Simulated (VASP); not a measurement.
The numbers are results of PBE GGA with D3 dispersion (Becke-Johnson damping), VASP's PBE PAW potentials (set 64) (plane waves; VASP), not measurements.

VASP ran on this input.

**INCAR**
```
! general
SYSTEM  =  K2S
PREC    =  Accurate
ENCUT   =  520   ! plane-wave cut-off (eV)
LREAL   =  .False.   ! projection in real space or not
LASPH   =  .True.

! electronic loop
EDIFF   =  1E-6
NELM    =  100   ! most electronic steps
ALGO    =  Normal   ! blocked Davidson

! smearing
ISMEAR  =  0   ! Gaussian
SIGMA   =  0.05   ! width (eV)

! functional
GGA     =  PE   ! PBE
IVDW    =  12   ! D3, Becke-Johnson

! ions
IBRION  =  2   ! conjugate gradients
NSW     =  60   ! most ionic steps
ISIF    =  3   ! ions, shape and volume
EDIFFG  =  -0.02   ! ionic stop

! output
LWAVE   =  .False.
LCHARG  =  .False.
```

File KPOINTS:
```
Automatic mesh
0
Gamma
5 5 5
0 0 0
```

**POSCAR**
```
K2S
1
   -0.0000000000     3.6664002565     3.6664002565
    3.6664002565     0.0000000000     3.6664002565
    3.6664002565     3.6664002565     0.0000000000
K S
2 1
Direct
  0.2500000000   0.2500000000   0.2500000000
  0.7500000000   0.7500000000   0.7500000000
  0.0000000000   0.0000000000   0.0000000000
```

POTCAR, in this order: K_sv S (PBE.64 set). Program: vasp_std.

The resulting files:

### OUTCAR
```
 ion  position               nearest neighbor table
   1  0.250  0.250  0.250-   3 3.18   3 3.18   3 3.18   3 3.18   2 3.67   2 3.67   2 3.67   2 3.67
                             2 3.67   2 3.67
   2  0.750  0.750  0.750-   3 3.18   3 3.18   3 3.18   3 3.18   1 3.67   1 3.67   1 3.67   1 3.67
                             1 3.67   1 3.67
   3  0.000  0.000  0.000-   1 3.18   2 3.18   2 3.18   2 3.18   2 3.18   1 3.18   1 3.18   1 3.18
  LATTYP: Found a face centered cubic cell.
 ALAT       =     7.3328005130
 Subroutine PRICEL returns:
 Original cell was already a primitive cell.
 Subroutine GETGRP returns: Found 48 space group operations
The static configuration has the point symmetry O_h .
The dynamic configuration has the point symmetry O_h .
 Subroutine INISYM returns: Found 48 space group operations
 Subroutine IBZKPT returns following result:
 Found     10 irreducible k-points:

 Following reciprocal coordinates:
            Coordinates               Weight
  0.000000  0.000000  0.000000      1.000000
  0.200000  0.000000  0.000000      8.000000
  0.400000  0.000000  0.000000      8.000000
  0.200000  0.200000  0.000000      6.000000
  0.400000  0.200000  0.000000     24.000000
 -0.400000  0.200000  0.000000     24.000000
...
```

### OSZICAR
```
       N       E                     dE             d eps       ncg     rms          rms(c)
DAV:   1     0.161586215620E+03    0.16159E+03   -0.11344E+04   320   0.131E+03
DAV:   2     0.204055078008E+01   -0.15955E+03   -0.15453E+03   352   0.342E+02
DAV:   3    -0.105226822341E+02   -0.12563E+02   -0.12543E+02   592   0.770E+01
DAV:   4    -0.108205829626E+02   -0.29790E+00   -0.29782E+00   440   0.113E+01
DAV:   5    -0.108365086211E+02   -0.15926E-01   -0.15925E-01   536   0.158E+00    0.544E+00
DAV:   6    -0.946387829029E+01    0.13726E+01   -0.41155E+00   376   0.878E+00    0.481E+00
DAV:   7    -0.938361527137E+01    0.80263E-01   -0.11425E+00   392   0.398E+00    0.383E+00
DAV:   8    -0.940121901195E+01   -0.17604E-01   -0.23682E-01   368   0.219E+00    0.499E-01
DAV:   9    -0.939601893095E+01    0.52001E-02   -0.67303E-02   424   0.939E-01    0.461E-01
DAV:  10    -0.940086435655E+01   -0.48454E-02   -0.71183E-03   360   0.412E-01    0.150E-01
DAV:  11    -0.940132050095E+01   -0.45614E-03   -0.21990E-03   416   0.182E-01    0.431E-02
DAV:  12    -0.940154716452E+01   -0.22666E-03   -0.86621E-04   360   0.111E-01    0.680E-02
DAV:  13    -0.940153307458E+01    0.14090E-04   -0.15638E-04   432   0.410E-02    0.906E-03
DAV:  14    -0.940153418373E+01   -0.11091E-05   -0.21749E-06   296   0.930E-03    0.729E-03
DAV:  15    -0.940153419169E+01   -0.79658E-08   -0.99232E-07   328   0.425E-03
   1 F= -.10063352E+02 E0= -.10063352E+02  d E =-.100634E+02
```

OUTCAR:
```
------------------------ aborting loop because EDIFF is reached ----------------------------------------
 Edisp (eV)   -0.66182
  FORCE on cell =-STRESS in cart. coord.  units (eV):
  Direction    XX          YY          ZZ          XY          YZ          ZX
  --------------------------------------------------------------------------------------
  Total       0.03691     0.03691     0.03691    -0.00000    -0.00000     0.00000
  in kB       0.59999     0.59999     0.59999    -0.00000    -0.00000     0.00000
  external pressure =        0.60 kB  Pullay stress =        0.00 kB
  volume of cell :       98.57
      direct lattice vectors                 reciprocal lattice vectors
     0.000000000  3.666400256  3.666400256    -0.136373545  0.136373545  0.136373545
     3.666400256  0.000000000  3.666400256     0.136373545 -0.136373545  0.136373545
     3.666400256  3.666400256  0.000000000     0.136373545  0.136373545 -0.136373545
  FREE ENERGIE OF THE ION-ELECTRON SYSTEM (eV)
  ---------------------------------------------------
  free  energy   TOTEN  =       -10.0633520795 eV

  energy  without entropy=      -10.0633520795  energy(sigma->0) =      -10.06335208

 reached required accuracy - stopping structural energy minimisation
```
(Selected blocks of OUTCAR.)

OUTCAR:
```
 val. band max:       -0.2579966363   @ k =  -0.4000   0.4000   0.0000

 cond. band min:       2.2088280280   @ k =   0.0000   0.0000   0.0000


 Fermi energy:         0.0208466354

 k-point     1 :       0.0000    0.0000    0.0000
  band No.  band energies     occupation
      1     -29.4126      2.00000
      2     -29.3201      2.00000
      3     -13.0162      2.00000
      4     -13.0162      2.00000
      5     -13.0162      2.00000
      6     -12.7589      2.00000
      7     -12.7589      2.00000
      8     -12.7589      2.00000
      9      -9.8860      2.00000
     10      -0.4694      2.00000
     11      -0.4694      2.00000
     12      -0.4694      2.00000
     13       2.2088      0.00000
     14       5.2230      0.00000
     15       5.2230      0.00000
     16       7.3275      0.00000

 k-point     2 :       0.2000    0.0000    0.0000
  band No.  band energies     occupation
      1     -29.4033      2.00000
      2     -29.3286      2.00000
      3     -13.0086      2.00000
      4     -12.9949      2.00000
      5     -12.9949      2.00000
      6     -12.8247      2.00000
      7     -12.7866      2.00000
      8     -12.7866      2.00000
      9      -9.8037      2.00000
     10      -0.6907      2.00000
     11      -0.4203      2.00000
     12      -0.4203      2.00000
     13       2.9650      0.00000
     14       5.2976      0.00000
     15       5.2976      0.00000
     16       6.5824      0.00000

 k-point     3 :       0.4000    0.0000    0.0000
  band No.  band energies     occupation
      1     -29.3796      2.00000
      2     -29.3511      2.00000
      3     -13.0098      2.00000
      4     -12.9361      2.00000
      5     -12.9361      2.00000
      6     -12.9094      2.00000
      7     -12.8558      2.00000
      8     -12.8558      2.00000
      9      -9.6814      2.00000
     10      -0.8644      2.00000
     11      -0.3398      2.00000
     12      -0.3398      2.00000
     13       4.1488      0.00000
...
```

The compound is K2S in the antifluorite structure. It was relaxed first. The start is the result of an earlier pass.
